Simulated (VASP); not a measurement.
Level of theory: r2SCAN meta-GGA, VASP's PBE PAW potentials (set 64) (plane waves; VASP).

VASP ran on this input.

POSCAR:
```
NbC
1
    0.0000000000     2.2540450000     2.2540450000
    2.2540450000     0.0000000000     2.2540450000
    2.2540450000     2.2540450000     0.0000000000
Nb C
1 1
Direct
  0.0000000000   0.0000000000   0.0000000000
  0.5000000000   0.5000000000   0.5000000000
```

**INCAR**
```
! general
SYSTEM  = NbC
PREC    = Accurate
ENCUT   = 400
LREAL   = F   ! projection in real space or not
LASPH   = T   ! aspherical one-centre terms

! electronic loop
EDIFF   = 1E-6
NELM    = 100
ALGO    = Normal
LMAXMIX = 4   ! l cut-off of mixed one-centre charges
LMIXTAU = T

! smearing
ISMEAR  = 1
SIGMA   = 0.1

! functional
METAGGA = R2SCAN

! ions
ISIF    = 2   ! forces and stress, cell fixed

! output
LWAVE   = F
LCHARG  = F
```

KPOINTS:
```
Automatic mesh
0
Gamma
13 13 13
0 0 0
```

POTCAR, in this order: Nb_sv C (PBE.64 set). Program: vasp_std.

At this cut-off the stress carries a Pulay error, which pulls relaxed volumes low.

**Question.** Estimate the energy per atom (σ→0), pressure, band gap (on the k-mesh).

**Answer.** 
```yaml
energy per atom (σ→0): -18.041 eV/atom
band gap (on the k-mesh): none (metal, semimetal or under 0.01 eV)
pressure: -6.36 GPa
```

OSZICAR:
```
...
DAV:  13    -0.360818490862E+02   -0.19786E-02   -0.13352E-03  2144   0.358E-01    0.444E-02
DAV:  14    -0.360821269177E+02   -0.27783E-03   -0.13802E-04  2404   0.126E-01    0.350E-02
DAV:  15    -0.360821909681E+02   -0.64050E-04   -0.27208E-05  2320   0.577E-02    0.246E-02
DAV:  16    -0.360822056941E+02   -0.14726E-04   -0.30838E-05  2800   0.550E-02    0.116E-02
DAV:  17    -0.360822117240E+02   -0.60299E-05   -0.25681E-06  1876   0.189E-02    0.967E-03
DAV:  18    -0.360822152377E+02   -0.35137E-05   -0.46259E-06  2276   0.212E-02    0.457E-03
DAV:  19    -0.360822160458E+02   -0.80805E-06   -0.49246E-07  1184   0.804E-03
   1 F= -.36082216E+02 E0= -.36082151E+02  d E =-.194766E-03
```

The structure comes from a computed database's NbC entry; how it stands against other phases isn't given here. The cell was not relaxed at this level. The run is one of a series of settings (GGA removed, LMIXTAU = .TRUE., METAGGA = R2SCAN against the base run), some of them coarse on purpose. The electron count is odd and the run is not spin-polarised, which forces a metal.
